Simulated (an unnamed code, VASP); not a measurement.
## One calculation of PtSeS, two programs

```xyz
3
Lattice="3.3845 0.0000 0.0000 -1.6922 2.9311 0.0000 0.0000 0.0000 32.0000" Properties=species:S:1:pos:R:3 pbc="T T T"
Pt    0.0000    0.0000   16.0000
S     0.0000    1.9540   17.4353
Se    1.6922    0.9770   14.5647
```

The cell was built by a generator and needn't be a form met in nature.

Alike in both runs: task single point; functional PBE; dispersion D3(BJ); k mesh 6 × 6 × 1; occupations gaussian, width 0.1 eV; no spin polarisation.

```csv
,VASP,unnamed code
version,VASP 6.6.1,unnamed code
potentials or method,"VASP PAW PBE potentials, release 64 (Pt, S, Se)","scalar-relativistic, plane waves, PAW"
plane-wave cutoff (eV),520,420
valence electrons in the cell,22,40
```

The unnamed code gave:

| Quantity | Value |
| --- | --- |
| gap on the k mesh at the Fermi level (eV) | 1.33 |
| least direct gap on the mesh (eV) | 1.49 |
| rms of the force components (eV/Å) | 0.615 |

Estimate VASP's values.

gap on the k mesh at the Fermi level (eV): 1.32; least direct gap on the mesh (eV): 1.49; rms of the force components (eV/Å): 0.633.

Atom by atom the forces differ by 0.020 eV/Å (rms over components). The two sets of potentials don't hold the same shells in valence.

Caveats: spin-orbit coupling is left out, which moves the levels of the heavy elements. A hybrid or GW would open this gap; PBE tends to underestimate it.

Run times:

- unnamed code: 4.7 s of wall time on 1 thread of an Intel Xeon Platinum 8488C (Sapphire Rapids), started by `dft run input.yaml --threads 1 --pin off --max-ram 3072MiB --backend cpu --events-out ev --progress --plain --runs-dir out`.

Each run was timed once on a shared host, so it is rough. A time includes anything else that the run computed. The unnamed code was a development build. These times show the scale of the cost.
